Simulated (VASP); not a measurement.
Level of theory: LDA (Ceperley-Alder, Perdew-Zunger), VASP's LDA PAW potentials (set 64) (plane waves; VASP).

A VASP calculation is set up with these files.

### INCAR
```
# general
SYSTEM  = ZrN
PREC    = Accurate
ENCUT   = 520
LREAL   = .FALSE.
LASPH   = .TRUE.

# electronic loop
EDIFF   = 1E-7
NELM    = 100
ALGO    = Normal
LMAXMIX = 4

# smearing
ISMEAR  = 1
SIGMA   = 0.1

# ions
ISIF    = 2

# output
LWAVE   = .FALSE.
LCHARG  = .FALSE.
```

### POSCAR
```
ZrN
1
    0.0000000000     2.2179861283     2.2179861283
    2.2179861283     0.0000000000     2.2179861283
    2.2179861283     2.2179861283     0.0000000000
Zr N
1 1
Direct
  0.0000000000   0.0000000000   0.0000000000
  0.5000000000   0.5000000000   0.5000000000
```

**KPOINTS**
```
Automatic mesh
0
Gamma
14 14 14
0 0 0
```

POTCAR, in this order: Zr_sv N (LDA.64 set). Program: vasp_std.

The run wrote:

**OSZICAR**
```
       N       E                     dE             d eps       ncg     rms          rms(c)
DAV:   1     0.127982776009E+03    0.12798E+03   -0.96758E+03  2496   0.143E+03
DAV:   2    -0.193036425043E+02   -0.14729E+03   -0.13910E+03  2948   0.373E+02
DAV:   3    -0.255552780675E+02   -0.62516E+01   -0.61732E+01  3460   0.726E+01
DAV:   4    -0.257597655648E+02   -0.20449E+00   -0.20439E+00  3180   0.122E+01
DAV:   5    -0.257666594562E+02   -0.68939E-02   -0.68937E-02  3556   0.173E+00    0.277E+01
DAV:   6    -0.224509040949E+02    0.33158E+01   -0.16935E+01  2832   0.346E+01    0.123E+01
DAV:   7    -0.223559783779E+02    0.94926E-01   -0.88711E-01  3256   0.818E+00    0.821E+00
DAV:   8    -0.223327603769E+02    0.23218E-01   -0.13344E-01  2812   0.356E+00    0.104E+00
DAV:   9    -0.223303053677E+02    0.24550E-02   -0.27299E-02  3272   0.119E+00    0.386E-01
DAV:  10    -0.223302342466E+02    0.71121E-04   -0.28238E-03  2840   0.646E-01    0.239E-01
DAV:  11    -0.223302050704E+02    0.29176E-04   -0.24439E-04  2792   0.204E-01    0.556E-02
DAV:  12    -0.223302007417E+02    0.43287E-05   -0.89404E-06  3364   0.357E-02    0.512E-03
DAV:  13    -0.223302006865E+02    0.55177E-07   -0.52922E-07  3024   0.849E-03
   1 F= -.22330201E+02 E0= -.22329880E+02  d E =-.963479E-03
```

**OUTCAR**
```
------------------------ aborting loop because EDIFF is reached ----------------------------------------
  FORCE on cell =-STRESS in cart. coord.  units (eV):
  Direction    XX          YY          ZZ          XY          YZ          ZX
  --------------------------------------------------------------------------------------
  Total        2.7359869      2.7359869      2.7359869      0.0000000      0.0000000     -0.0000000
  in kB      200.8714048    200.8714048    200.8714048      0.0000000      0.0000000     -0.0000000
  external PRESSURE =     200.8714048 kB  Pullay stress =       0.0000000 kB
  volume of cell :       21.82
      direct lattice vectors                 reciprocal lattice vectors
     0.000000000  2.217986128  2.217986128    -0.225429724  0.225429724  0.225429724
     2.217986128  0.000000000  2.217986128     0.225429724 -0.225429724  0.225429724
     2.217986128  2.217986128  0.000000000     0.225429724  0.225429724 -0.225429724
  FREE ENERGIE OF THE ION-ELECTRON SYSTEM (eV)
  ---------------------------------------------------
  free  energy   TOTEN  =       -22.3302006865 eV

  energy  without entropy=      -22.3292372077  energy(sigma->0) =      -22.32987953
```
(Selected blocks of OUTCAR.)

OUTCAR:
```
 val. band max:       13.0748145496   @ k =   0.3571   0.1429   0.0714

 cond. band min:      13.0770279617   @ k =   0.0714   0.0714   0.0000


 Fermi energy:        13.0758115726

 k-point     1 :       0.0000    0.0000    0.0000
  band No.  band energies     occupation
      1     -35.9634      2.00000
      2     -13.6010      2.00000
      3     -13.6010      2.00000
      4     -13.6010      2.00000
      5      -3.3621      2.00000
      6      10.3095      2.00000
      7      10.3095      2.00000
      8      10.3095      2.00000
      9      12.5810      2.00000
     10      12.5810      2.00000
     11      12.5810      2.00000
     12      14.8504     -0.00000

 k-point     2 :       0.0714    0.0000    0.0000
  band No.  band energies     occupation
      1     -35.9524      2.00000
      2     -13.6974      2.00000
      3     -13.6073      2.00000
      4     -13.6073      2.00000
      5      -3.2264      2.00000
      6       9.8429      2.00000
      7       9.9613      2.00000
      8       9.9613      2.00000
      9      12.7597      2.00007
     10      12.7597      2.00007
     11      12.7644      2.00010
     12      15.2908      0.00000

 k-point     3 :       0.1429    0.0000    0.0000
  band No.  band energies     occupation
      1     -35.9217      2.00000
      2     -13.9577      2.00000
      3     -13.6250      2.00000
      4     -13.6250      2.00000
      5      -2.8515      2.00000
      6       8.8368      2.00000
      7       9.2287      2.00000
      8       9.2287      2.00000
      9      13.0991      0.61723
     10      13.2101     -0.06730
     11      13.2101     -0.06730
     12      16.3654      0.00000

 k-point     4 :       0.2143    0.0000    0.0000
  band No.  band energies     occupation
      1     -35.8768      2.00000
      2     -14.3114      2.00000
      3     -13.6505      2.00000
      4     -13.6505      2.00000
      5      -2.3168      2.00000
      6       7.7061      2.00000
...
```

The compound is ZrN in the rock salt structure. This cell is one point of a volume scan, at 0.94 of the reference volume. The electron count is odd and the run is not spin-polarised, which forces a metal.
